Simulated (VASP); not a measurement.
VASP runs on Si$_{2}$W (space group I4/mmm) share one base input (PBE GGA, plane waves, VASP's PBE PAW potentials (set 64)) and change the settings named in each case.

KPOINTS:
```
Automatic mesh
0
Gamma
12 12 12
0 0 0
```

INCAR:
```
! general
SYSTEM  = Si2W
PREC    = Accurate
ENCUT   = 300
LREAL   = .False.   ! projection in real space or not
LASPH   = .True.

! electronic loop
EDIFF   = 1E-6   ! SCF stop (eV)
NELM    = 100   ! most electronic steps
ALGO    = Normal   ! blocked Davidson
LMAXMIX = 6   ! l cut-off of mixed one-centre charges

! smearing
ISMEAR  = -1   ! Fermi-Dirac
SIGMA   = 0.05

! functional
GGA     = PE   ! PBE

! ions
ISIF    = 2

! output
LWAVE   = .False.
LCHARG  = .False.
```

File POSCAR:
```
Si2W
1.0
 -1.6073650000   1.6073650000   3.9010300000
  1.6073650000  -1.6073650000   3.9010300000
  1.6073650000   1.6073650000  -3.9010300000
Si W
2 1
Direct
  0.3349900000   0.3349900000   0.0000000000
  0.6650100000   0.6650100000   0.0000000000
  0.0000000000   0.0000000000   0.0000000000
```

POTCAR, in this order: Si W_sv (PBE.64 set). Program: vasp_std.

```json
[
 {"change": "base run", "E(σ→0) (eV/atom)": "-8.2618", "pressure (GPa)": "3.67", "largest force (eV/Å)": "0.137", "−TS (eV)": "-0.0020"},
 {"change": "GGA removed, POTCAR Si W_sv (LDA.64 set)", "E(σ→0) (eV/atom)": "-9.1088", "pressure (GPa)": "…", "largest force (eV/Å)": "…", "−TS (eV)": "-0.0020"},
 {"change": "GGA_COMPAT = .FALSE., LNONCOLLINEAR = .TRUE., LSORBIT = .TRUE., MAGMOM = 0.0 0.0 0.0 0.0 0.0 0.0 0.0 0.0 0.0, program vasp_ncl", "E(σ→0) (eV/atom)": "-8.5212", "pressure (GPa)": "…", "largest force (eV/Å)": "…", "−TS (eV)": "-0.0020"},
 {"change": "KPOINTS 3×3×3 Γ-centred mesh", "E(σ→0) (eV/atom)": "-8.1238", "pressure (GPa)": "6.44", "largest force (eV/Å)": "0.550", "−TS (eV)": "-0.0224"}
]
```

Question: Some entries are withheld; supply them.

Answer: 
- GGA removed, POTCAR Si W_sv (LDA.64 set), pressure (GPa): -4.77
- GGA removed, POTCAR Si W_sv (LDA.64 set), largest force (eV/Å): 0.019
- GGA_COMPAT = .FALSE., LNONCOLLINEAR = .TRUE., LSORBIT = .TRUE., MAGMOM = 0.0 0.0 0.0 0.0 0.0 0.0 0.0 0.0 0.0, program vasp_ncl, pressure (GPa): 3.95
- GGA_COMPAT = .FALSE., LNONCOLLINEAR = .TRUE., LSORBIT = .TRUE., MAGMOM = 0.0 0.0 0.0 0.0 0.0 0.0 0.0 0.0 0.0, program vasp_ncl, largest force (eV/Å): 0.144

Energies of different potentials or functionals have different zeros.  Unless said otherwise, spin-orbit coupling is left out, though it shifts the bands of the heavy elements here. At 300 eV the pressure can carry a Pulay error.

Left out are runs that ran out of time, are held back, or changed the cell or the kind of run, fixed moments of cells without a moment, rows past the twelfth, gaps on odd meshes, pressures of charged cells and columns that move by less than the noise.

The structure comes from a computed database's Si2W entry (I4/mmm); how it stands against other phases isn't given here. The cell was not relaxed at this level, forces remain on its atoms.
